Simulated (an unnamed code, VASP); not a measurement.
## ZrTeSe in two plane-wave programs

Aim: how closely do two programs agree when they are given the same cell, functional and k mesh? The cell is taken from a series of runs on this material, whose earlier steps may have relaxed, scaled, displaced or heated it; both programs get it as it stands.

Main program and level: unnamed code; plane waves, with VASP 6.6.1 beside it; PBE.

## (1) The structure

The cell holds 3 atoms: 1 Zr, 1 Se and 1 Te. Its edges and angles: a = 3.889 Å, b = 3.802 Å, c = 30.000 Å, α = 90.0°, β = 90.0°, γ = 120.8°. Vacuum lies along c.

## (2) the unnamed code: zone-centre phonons, PBE, pair 1

The unnamed code runs on its PAW soft_1 files.

Second derivatives magnify differences that forces hide, and they need a tight electronic threshold.

Input file input.yaml:

```yaml
crystal:
  lattice:
    - [3.8889826561, 0.0, 0.0]
    - [-1.9444913281, 3.2669190417, 0.0]
    - [0.0, 0.0, 30.0]
  atoms:
    - { symbol: Zr, position: [-0.0009144815, -0.0018289629, 0.33670531] }
    - { symbol: Se, position: [0.3366659251, 0.6733318503, 0.3871014147] }
    - { symbol: Te, position: [0.6642485563, 0.3284971125, 0.2728599419] }
  periodic: [true, true, false]
kpoints:
  mp_grid: { grid: [12, 12, 1] }
hamiltonian:
  xc: pbe
  pseudopotentials: { kind: paw, paw: { folder: soft_1 } }
scf:
  occupations: { method: methfessel_paxton, width: 0.2 }
output:
  eigenvalues: true
phonons:
  method: dfpt
```

The run is started by

```console
$ dft run input.yaml --threads 4 --pin off --max-ram 16384MiB --backend cpu --events-out ev --progress --plain --runs-dir out
```

Numbers of over 12 decimals in the logs are rounded to 6 here.

Log:

```text
zone centre: on kpoints.mp_grid the ground state, and the responses unless they are solved on pairs of k-points, stand on 43 of the mesh's 144 k-points, reduced under 2 symmetry operations, with k and −k counted as one. Each operation leaves every solved displacement unchanged or reverses it
Engine: dft, aarch64-unknown-linux-gnu
Pseudopotentials: kind: paw
Pseudopotential: Zr, paw, valence charge 12, recommended cutoff 420 eV (normal), soft_1/Zr.paw
Pseudopotential: Se, paw, valence charge 16, recommended cutoff 420 eV (normal), soft_1/Se.paw
Pseudopotential: Te, paw, valence charge 16, recommended cutoff 420 eV (normal), soft_1/Te.paw
Functional definition: PBE
  parameter kappa = 0.804
  parameter beta = 0.066725
  exchange = pbe_x(kappa = kappa, mu = beta*pi^2/3)
  correlation = pbe_c(beta = beta)
Crystal: 3 atoms, lattice volume = 381.150 Å³
Basis set: ecut = 420 eV, 7465 PW (Γ), exchange–correlation on 54×54×432 points (8 copies of the dense FFT grid, shifted against one another)
Bands: 27, of which v1, the nominal top of the filled ones, is band 22 counted from 1 (21 counted from 0)
Symmetry: 2 space group operations
k-points: 43 of 144 (time reversal used)
Non-local potential: Zr, projectors of the file, l = 0: 3, l = 1: 2, l = 2: 2, l = 3: 1
Non-local potential: Se, projectors of the file, l = 0: 2, l = 1: 2, l = 2: 3, l = 3: 1
Non-local potential: Te, projectors of the file, l = 0: 2, l = 1: 2, l = 2: 2, l = 3: 1
PAW form: soft (Blöchl's): semilocal exchange-correlation on the pseudo side does not see the compensation charge
PAW one-centre angular grid: Zr, 590 points (default); XC on 64 Gauss nodes
PAW one-centre angular grid: Se, 590 points (default); XC on 64 Gauss nodes
PAW one-centre angular grid: Te, 590 points (default); XC on 64 Gauss nodes
Initial density: superposition of atomic densities (neutral atoms: chi_scale 0, normalization atom)
Initial wavefunctions: pseudopotential atomic-orbital guess
Functional: x = pbe(κ = 0.804, μ = 0.219515), c = pbe(β = 0.066725)
iter 1 solved again at ethr=3.05e-3 eV; its pass at ethr=3.10e-3 eV (dr2=1.34e0 eV) is discarded
SCF iter   1: F=—  HF=-16636.686631 eV  |F-HF|=—  |Δ(HF+E_count)|=         —  Δρ=1.43e-2  dr2=1.35e0  ethr=3.05e-3  ⟨swp⟩=1.0  Hψ=9521  notcnv=0
preconditioner: auto → LDOS  [metal: Δε(μ)=0.041 eV  Ē_g=7.656 eV  σ=0.200 eV  W_gap=0.17  n_scr=30 (ndim 8)  ℏωp=7.6 eV  f_vac=0.749  D(μ)=0.70/eV (n_scr^D=4)  β→1.0]
SCF iter   2: F=—  HF=-16636.826977 eV  |F-HF|=—  |Δ(HF+E_count)|=   1.40e-1  S|Δr|=    0.00e0  Δρ=1.12e-2  dr2=2.48e0  ethr=3.05e-3  ⟨swp⟩=6.8  Hψ=3695  notcnv=0  defer=4
SCF iter   3: F=—  HF=-16636.379308 eV  |F-HF|=—  |Δ(HF+E_count)|=   4.48e-1  S|Δr|=    0.00e0  Δρ=3.22e-3  dr2=2.91e-1  ethr=3.05e-3  ⟨swp⟩=4.4  Hψ=3091  notcnv=0  defer=6
SCF iter   4: F=—  HF=-16636.351552 eV  |F-HF|=—  |Δ(HF+E_count)|=   2.78e-2  S|Δr|=    0.00e0  Δρ=1.14e-3  dr2=7.40e-3  ethr=6.62e-4  ⟨swp⟩=2.6  Hψ=1651  notcnv=0  defer=6
SCF iter   5: F=—  HF=-16636.350510 eV  |F-HF|=—  |Δ(HF+E_count)|=   1.04e-3  S|Δr|=    0.00e0  Δρ=2.95e-4  dr2=4.52e-4  ethr=1.68e-5  ⟨swp⟩=3.7  Hψ=2617  notcnv=0  defer=6
SCF iter   6: F=—  HF=-16636.350578 eV  |F-HF|=—  |Δ(HF+E_count)|=   6.81e-5  S|Δr|=    0.00e0  Δρ=8.00e-5  dr2=2.69e-5  ethr=1.03e-6  ⟨swp⟩=3.3  Hψ=2396  notcnv=0  defer=6
SCF iter   7: F=—  HF=-16636.350599 eV  |F-HF|=—  |Δ(HF+E_count)|=   2.08e-5  S|Δr|=    0.00e0  Δρ=1.80e-5  dr2=1.66e-6  ethr=6.11e-8  ⟨swp⟩=3.1  Hψ=2073  notcnv=0  defer=6
SCF iter   8: F=—  HF=-16636.350678 eV  |F-HF|=—  |Δ(HF+E_count)|=   7.90e-5  S|Δr|=    0.00e0  Δρ=5.87e-6  dr2=8.14e-8  ethr=3.76e-9  ⟨swp⟩=4.0  Hψ=2736  notcnv=0  defer=6
SCF iter   9: F=—  HF=-16636.350678 eV  |F-HF|=—  |Δ(HF+E_count)|=   4.90e-7  S|Δr|=    0.00e0  Δρ=1.28e-6  dr2=7.15e-9  ethr=1.85e-10  ⟨swp⟩=3.1  Hψ=2130  notcnv=0  defer=6
SCF iter  10: F=—  HF=-16636.350678 eV  |F-HF|=—  |Δ(HF+E_count)|=   3.45e-8  S|Δr|=    0.00e0  Δρ=3.02e-7  dr2=4.70e-10  ethr=1.62e-11  ⟨swp⟩=3.5  Hψ=2583  notcnv=0  defer=6
SCF iter  11: F=—  HF=-16636.350678 eV  |F-HF|=—  |Δ(HF+E_count)|=   2.67e-9  S|Δr|=    0.00e0  Δρ=1.06e-7  dr2=7.58e-11  ethr=1.07e-12  ⟨swp⟩=3.1  Hψ=2428  notcnv=0  defer=6
SCF iter  12: F=-16636.350678 eV  HF=-16636.350678 eV  |F-HF|=4.15e-10  |Δ(HF+E_count)|=  9.31e-10  S|Δr|=    0.00e0  Δρ=3.08e-8  dr2=2.84e-12  ethr=1.00e-12  ⟨swp⟩=16.4  Hψ=10203  notcnv=0
SCF 1 converged in 12 iterations: F = -16636.350678 eV  dr2 = 2.84e-12
  greatest PAW one-centre occupation: 1.000 electrons in one spin orbital (limit 2), on the Se atom at site 1 (counted from 0), in its partial waves of l = 2
DFPT response loops at Γ: preconditioner auto → none (partly filled bands, converged f_vac=0.756); β = 0.50; Broyden in place of MSR1
SCF converged after 12 iterations
Stability not checked: this state was not tested for a lower state beside it, because cold or Methfessel-Paxton smearing, or corrected tetrahedra, fill the levels in a way that the test cannot read (fill_not_monotonic; see scf.lower_state_search)
Free energy (F): -16636.350678 eV
Harris-Foulkes:  -16636.350678 eV  (|F-HF|=4.15e-10)
Internal energy: -16636.349431 eV  (E = F + TS)
E sigma→0 (E₀):  -16636.350366 eV
Entropy (-TS):   -0.001247 eV (-0.416 meV/atom)
Fermi energy:    -4.887879 eV
Step filling:    the computed levels leave a gap of 0.0227 eV = 0.1 smearing widths at the electron count; against every level under it full and every level over it empty, smearing changes F+E_penalty+E_count by -2.053 meV and its σ→0 estimate by -1.741 meV
--- Per-component energies (eV) ---
  E_band       = -1396.928643
  E_kinetic    = 598.379739
  E_local      = -83863.295865  (includes V_loc(G=0)·N_el)
  E_nonlocal   = -214.528997
  E_hartree    = 41568.780090
  E_xc         = -362.415418
  E_vxc        = -375.222443  (∫ρ·V_xc dr)
  E_paw        = -9765.844117  (= ΣΔE_a)
  E_vpaw       = -679.820942  (= ΣTr[D̂ρ^β])
  E_aug_tail   = -0.000316  (compensation charges beyond the density's cutoff)
  E_ewald      = 35402.575452
  E_smearing   = -0.001247  (= −TS)
  E_closure    = -0.000000  (closes the sum)
  Σ components = -16636.350678   (vs F -16636.350678, Δ=0.00e0)
--- Band table (eV; the first three rows and the last of 43) ---
  k-point 0: bands = [... 18 lower, -7.4540, -6.6031, -4.6346, -4.4439, -4.2500, -4.0580, -3.7884, -1.0612, ... 1 higher]
  k-point 1: bands = [... 18 lower, -7.6255, -6.3895, -5.1804, -5.0392, -3.9960, -3.8393, -3.5469, -1.3785, ... 1 higher]
  k-point 2: bands = [... 18 lower, -7.5910, -6.4528, -6.0135, -5.4911, -4.1613, -3.3848, -3.2778, -1.8025, ... 1 higher]
  k-point 42: bands = [... 18 lower, -7.9454, -7.6279, -7.2742, -6.7069, -3.7329, -3.2833, -2.6589, -1.6788, ... 1 higher]
--- Phonons (Γ-DFPT): 9 representative perturbations + reference, on 43 of 144 k-points (Σ response iterations 43) ---
  k mesh reduced under 2 symmetry operations, with k and −k counted as one. Each operation leaves every solved displacement unchanged or reverses it
  ASR residual: 1.159e-4 → 0.000e0 eV/Å²; symmetrization residual: 1.961e-5 eV/Å²
  ASR residual per site (eV/Å²): 1.16e-4 3.41e-5 3.60e-5
  Γ frequencies (cm⁻¹): 0.00 0.00 0.00 90.59 93.74 142.42 147.51 154.73 244.32
  non-analytic LO–TO correction: not included (Born effective charges unavailable; polar crystals: no LO–TO splitting at Γ)
```

Elapsed: 2.4 min, on 4 threads of Arm Neoverse V2, shared host; peak memory 1.9 GiB.

[end of part 1 of 3]

[Lines on the potential files, build, host, timing and source positions are cut from VASP's logs without a mark.]

[Logs are printed without paths, hosts, clocks, repeated set-up lines and the standing remarks that a program may print on its own settings, such as how far it seeks lower states.]

[Hosts, paths, dates, database ids (printed as entryN), source tags and the programs' standing remarks are cut or masked in the printed files.]

[VASP runs that did not converge can be left out without a line of their own.]
